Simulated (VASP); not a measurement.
The input files of a VASP run:

**INCAR**
```
SYSTEM = Si
PREC = Accurate
ENCUT = 400
EDIFF = 1E-6
NELM = 100
ALGO = Normal
LREAL = .FALSE.
LASPH = .TRUE.
ISMEAR = 0
SIGMA = 0.05
GGA = PE
LWAVE = .FALSE.
LCHARG = .FALSE.
ISIF = 2
IBRION = 2
NSW = 40
EDIFFG = 0.01
```

KPOINTS:
```
Automatic mesh
0
Gamma
6 6 6
0 0 0
```

**POSCAR**
```
Si
1
    0.0000000000     2.7155000000     2.7155000000
    2.7155000000     0.0000000000     2.7155000000
    2.7155000000     2.7155000000     0.0000000000
Si
2
Direct
 -0.0128889707   0.0128889707   0.0313017860
  0.2500000000   0.2500000000   0.2500000000
```

POTCAR, in this order: Si (PBE.64 set). Program: vasp_std.

Output of the run:

### standard output
```
 POSCAR found type information on POSCAR Si
 POSCAR found :  1 types and       2 ions
 Reading from existing POTCAR
 Reading from existing POTCAR
 LDA part: xc-table for (Slater+PW92), standard interpolation
 POSCAR, INCAR and KPOINTS ok, starting setup
 WAVECAR not read
 entering main loop
       N       E                     dE             d eps       ncg     rms          rms(c)
DAV:   1     0.505306041167E+01    0.50531E+01   -0.28471E+03  1792   0.625E+02
DAV:   2    -0.106933017888E+02   -0.15746E+02   -0.15124E+02  2784   0.754E+01
DAV:   3    -0.108925719815E+02   -0.19927E+00   -0.19921E+00  2208   0.107E+01
DAV:   4    -0.108934654294E+02   -0.89345E-03   -0.89345E-03  2904   0.813E-01
DAV:   5    -0.108934660302E+02   -0.60080E-06   -0.60116E-06  2312   0.175E-02    0.492E+00
DAV:   6    -0.107642198564E+02    0.12925E+00   -0.85803E-02  2144   0.155E+00    0.300E+00
DAV:   7    -0.107062856244E+02    0.57934E-01   -0.15770E-01  2136   0.223E+00    0.207E-01
DAV:   8    -0.107073608563E+02   -0.10752E-02   -0.36894E-03  2192   0.491E-01    0.853E-02
DAV:   9    -0.107076042042E+02   -0.24335E-03   -0.27412E-04  2376   0.114E-01    0.576E-02
DAV:  10    -0.107076533776E+02   -0.49173E-04   -0.41113E-05  2232   0.491E-02    0.711E-03
DAV:  11    -0.107076577069E+02   -0.43293E-05   -0.52678E-06  2432   0.171E-02    0.328E-03
DAV:  12    -0.107076581299E+02   -0.42295E-06   -0.63575E-07  1872   0.633E-03
   1 F= -.10707658E+02 E0= -.10707643E+02  d E =-.107077E+02
 curvature:   0.00 expect dE= 0.000E+00 dE for cont linesearch  0.000E+00
 trial: gam= 0.00000 g(F)=  0.284E+00 g(S)=  0.000E+00 ort = 0.000E+00 (trialstep = 0.100E+01)
 search vector abs. value=  0.284E+00
 bond charge predicted
       N       E                     dE             d eps       ncg     rms          rms(c)
DAV:   1    -0.107978704345E+02   -0.90213E-01   -0.40266E+00  2096   0.130E+01    0.685E-01
DAV:   2    -0.108104498985E+02   -0.12579E-01   -0.12804E-01  2696   0.300E+00    0.310E-01
DAV:   3    -0.108098271390E+02    0.62276E-03   -0.17409E-03  2192   0.294E-01    0.133E-01
DAV:   4    -0.108098609033E+02   -0.33764E-04   -0.81086E-04  2568   0.197E-01    0.208E-02
DAV:   5    -0.108098490550E+02    0.11848E-04   -0.15417E-04  2256   0.886E-02    0.129E-02
DAV:   6    -0.108098497831E+02   -0.72807E-06   -0.51312E-06  2408   0.184E-02
   2 F= -.10809850E+02 E0= -.10809850E+02  d E =-.102192E+00
 trial-energy change:   -0.102192  1 .order   -0.102244   -0.283579    0.079091
 step:   0.7819(harm=  0.7819)  dis= 0.05885  next Energy=   -10.818526 (dE=-0.111E+00)
 bond charge predicted
       N       E                     dE             d eps       ncg     rms          rms(c)
DAV:   1    -0.108180633596E+02   -0.82143E-02   -0.18487E-01  2096   0.280E+00    0.147E-01
DAV:   2    -0.108186616051E+02   -0.59825E-03   -0.59813E-03  2704   0.647E-01    0.651E-02
DAV:   3    -0.108186444800E+02    0.17125E-04   -0.60154E-05  2160   0.569E-02    0.292E-02
DAV:   4    -0.108186468711E+02   -0.23912E-05   -0.30663E-05  2544   0.396E-02    0.423E-03
DAV:   5    -0.108186463951E+02    0.47601E-06   -0.63892E-06  2160   0.182E-02
   3 F= -.10818646E+02 E0= -.10818646E+02  d E =-.110988E+00
 curvature:  -0.39 expect dE=-0.219E-02 dE for cont linesearch -0.207E-05
 trial: gam= 0.02412 g(F)=  0.561E-02 g(S)=  0.000E+00 ort =-0.123E-02 (trialstep = 0.956E+00)
 search vector abs. value=  0.572E-02
 reached required accuracy - stopping structural energy minimisation
```

**OUTCAR**
```
------------------------ aborting loop because EDIFF is reached ----------------------------------------
  FORCE on cell =-STRESS in cart. coord.  units (eV):
  Direction    XX          YY          ZZ          XY          YZ          ZX
  --------------------------------------------------------------------------------------
  Total        0.5025206      0.5026078      0.4975868     -0.1714757      0.0229055     -0.0076704
  in kB       20.1041198     20.1076066     19.9067351     -6.8601526      0.9163694     -0.3068648
  external PRESSURE =      20.0394872 kB  Pullay stress =       0.0000000 kB
  volume of cell :       40.05
      direct lattice vectors                 reciprocal lattice vectors
     0.000000000  2.715500000  2.715500000    -0.184128153  0.184128153  0.184128153
     2.715500000  0.000000000  2.715500000     0.184128153 -0.184128153  0.184128153
     2.715500000  2.715500000  0.000000000     0.184128153  0.184128153 -0.184128153
 POSITION                                       TOTAL-FORCE (eV/Angst)
 -----------------------------------------------------------------------------------
      0.06115      2.74015      2.70676        -0.031980      0.010859      0.238806
      1.41660      1.38310      1.36649         0.031980     -0.010859     -0.238806
 -----------------------------------------------------------------------------------
    total drift:                                0.000000     -0.000000     -0.000000
  FREE ENERGIE OF THE ION-ELECTRON SYSTEM (eV)
  ---------------------------------------------------
  free  energy   TOTEN  =       -10.8186463951 eV

  energy  without entropy=      -10.8186463951  energy(sigma->0) =      -10.81864640

 reached required accuracy - stopping structural energy minimisation
```
(Selected blocks of OUTCAR.)

Question: The run ends quietly. Is anything wrong with it?

Answer: The cause: EDIFFG is positive, so the stop tests the energy change and not the forces. The run ends without an error. Against the sound run, the energy per atom (σ→0) goes up by 0.001 eV/atom; the pressure rises by 0.01 GPa; the largest force increases by 0.234 eV/Å; the band gap decreases by 0.12 eV. To mend it, set EDIFFG = -0.01.

The mended run (PBE GGA, plane waves, VASP's PBE PAW potentials (set 64)) converges, and its OSZICAR ends with
```
   6 F= -.10820771E+02 E0= -.10820771E+02  d E =-.214951E-02
```

The compound is Si in the diamond structure. In the starting cell atoms are displaced from their ideal sites.
